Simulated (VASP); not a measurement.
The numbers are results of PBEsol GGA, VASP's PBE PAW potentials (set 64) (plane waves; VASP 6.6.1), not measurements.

VASP input:

File KPOINTS:
```
k-points along high-symmetry lines
10
Line-mode
Reciprocal
  0.000000   0.000000   0.000000 ! GAMMA
  0.500000   0.000000   0.000000 ! M

  0.500000   0.000000   0.000000 ! M
  0.333333   0.333333   0.000000 ! K

  0.333333   0.333333   0.000000 ! K
  0.000000   0.000000   0.000000 ! GAMMA

  0.000000   0.000000   0.000000 ! GAMMA
  0.000000   0.000000   0.500000 ! A

  0.000000   0.000000   0.500000 ! A
  0.500000   0.000000   0.500000 ! L

  0.500000   0.000000   0.500000 ! L
  0.333333   0.333333   0.500000 ! H

  0.333333   0.333333   0.500000 ! H
  0.000000   0.000000   0.500000 ! A

  0.500000   0.000000   0.500000 ! L
  0.500000   0.000000   0.000000 ! M

  0.333333   0.333333   0.500000 ! H
  0.333333   0.333333   0.000000 ! K
```

**INCAR**
```
ICHARG = 11
PREC = Accurate
LORBIT = 11   ! lm-projected
EDIFF = 1E-7
LCHARG = .False.
LREAL = .False.   ! projection in real space or not
LASPH = .True.   ! aspherical one-centre terms
ENCUT = 520
LMAXMIX = 6   ! l cut-off of mixed one-centre charges
SYSTEM = HfN
ISMEAR = 0
NELM = 100   ! most electronic steps
GGA = PS   ! PBEsol
SIGMA = 0.05   ! width (eV)
ALGO = Normal
LWAVE = .False.
```

File POSCAR:
```
HfN
1.0
  3.1394430989  -0.0000000607   0.0000000000
 -1.5697211548   2.7188374770   0.0000000000
  0.0000000000   0.0000000000  10.8006984861
Hf N
4 4
Cart
 -0.0000013066   1.8125592040   1.2647184906
  1.5697232507   0.9062782123   6.6650677336
  1.5697232507   0.9062782123   9.5359799955
 -0.0000013066   1.8125592040   4.1356307525
  0.0000000000   0.0000000000   0.0000000000
  0.0000000000   0.0000000000   5.4003492430
 -0.0000013066   1.8125592040   8.1005238646
  1.5697232507   0.9062782123   2.7001746215
```

POTCAR, in this order: Hf_pv N (PBE.64 set). Program: vasp_std. Read from the step before: CHGCAR.

The run wrote:

OSZICAR:
```
       N       E                     dE             d eps       ncg     rms          rms(c)
DAV:   1     0.295311644461E+03    0.29531E+03   -0.34156E+04  6480   0.167E+03
DAV:   2    -0.650593181358E+02   -0.36037E+03   -0.34941E+03  7740   0.406E+02
DAV:   3    -0.883453737652E+02   -0.23286E+02   -0.22777E+02  8320   0.749E+01
DAV:   4    -0.888646757672E+02   -0.51930E+00   -0.50216E+00  8008   0.107E+01
DAV:   5    -0.888774106797E+02   -0.12735E-01   -0.12198E-01  8072   0.127E+00
DAV:   6    -0.888779145446E+02   -0.50386E-03   -0.49601E-03  8124   0.193E-01
DAV:   7    -0.888779444222E+02   -0.29878E-04   -0.29761E-04  8164   0.322E-02
DAV:   8    -0.888779458512E+02   -0.14290E-05   -0.14269E-05  6656   0.598E-03
DAV:   9    -0.888779459796E+02   -0.12845E-06   -0.12837E-06  6376   0.137E-03
DAV:  10    -0.888779459882E+02   -0.85420E-08   -0.92306E-08  5604   0.379E-04
   1 F= -.88877946E+02 E0= -.88873957E+02  d E =-.797787E-02
```

**OUTCAR**
```
 val. band max:        8.2697529293   @ k =   0.0000   0.0000   0.1667

 cond. band min:       8.2770424927   @ k =   0.0000   0.0000   0.0000



 k-point     1 :       0.0000    0.0000    0.0000
  band No.  band energies     occupation
      1     -23.9861      2.00000
      2     -23.4183      2.00000
      3     -23.3834      2.00000
      4     -22.9583      2.00000
      5     -22.9583      2.00000
      6     -22.9014      2.00000
      7     -22.9014      2.00000
      8     -22.8997      2.00000
      9     -22.8997      2.00000
     10     -22.8421      2.00000
     11     -22.8421      2.00000
     12     -22.7475      2.00000
     13      -9.3180      2.00000
     14      -8.4833      2.00000
     15      -7.5823      2.00000
     16      -6.5040      2.00000
     17      -0.7717      2.00000
     18       0.8720      2.00000
     19       2.0624      2.00000
     20       2.0624      2.00000
     21       2.2417      2.00000
     22       2.6032      2.00000
     23       2.6032      2.00000
     24       4.1545      2.00000
     25       4.1545      2.00000
     26       5.0071      2.00000
     27       5.4971      2.00000
     28       5.4972      2.00000
     29       6.3135      2.00000
     30       8.2406      1.66986
     31       8.2406      1.66963
     32       8.2770      0.95521
     33       8.4012      0.00036
     34       8.4012      0.00036
     35       9.5154      0.00000
     36      10.0545      0.00000

 k-point     2 :       0.0556    0.0000    0.0000
  band No.  band energies     occupation
      1     -23.9767      2.00000
      2     -23.4134      2.00000
      3     -23.3841      2.00000
      4     -22.9833      2.00000
      5     -22.9666      2.00000
      6     -22.9283      2.00000
      7     -22.9283      2.00000
      8     -22.9077      2.00000
      9     -22.9046      2.00000
     10     -22.8634      2.00000
     11     -22.8449      2.00000
     12     -22.7448      2.00000
     13      -9.2552      2.00000
...
```

The density is held fixed in this step, so its total energy and stress have no physical meaning. The crystal is a metal here: the printed "val. band max" and "cond. band min" are only the levels next to the Fermi level among the k-points of the path, not the edges of a gap. Unless said otherwise, spin-orbit coupling is left out, though it shifts the bands of the heavy elements here.

The structure was generated: HfN was put into the TiAs type (P6_3/mmc), which need not be its known phase. It was relaxed first, which changed the volume by -27 %.
